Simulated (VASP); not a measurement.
Energy against volume of SnO (litharge). Computed with SCAN meta-GGA, VASP's PBE PAW potentials (set 64) (plane waves; VASP). Numerical set-up: 520 eV cut-off, 6×6×5 Γ-centred mesh, Gaussian smearing of 0.050 eV, potentials Sn_d O.

Shape and ions are relaxed at each volume.

```tsv
V (Å³/atom)	E (eV/atom)
16.968	-22.38850
17.493	-22.39069
18.018	-22.39058
18.543	-22.38765
```

Fit these four points and predict the energy of the run at 16.443 Å³/atom.

A cubic in V^(−2/3), the third-order Birch-Murnaghan form, passes through the four points with V0 = 17.74 Å³/atom and B0 = 27 GPa, and gives -22.3848 eV/atom there. The run gave -22.3828 eV/atom, +2.0 meV/atom from the fit; all five points give B0 = 27 GPa. The four energies curve more strongly towards large volume, where a solid should soften. This points to small numerical scatter, which extrapolation magnifies several times, so the miss says little about the true equation of state.

The compound is SnO in the litharge structure. It was relaxed first.
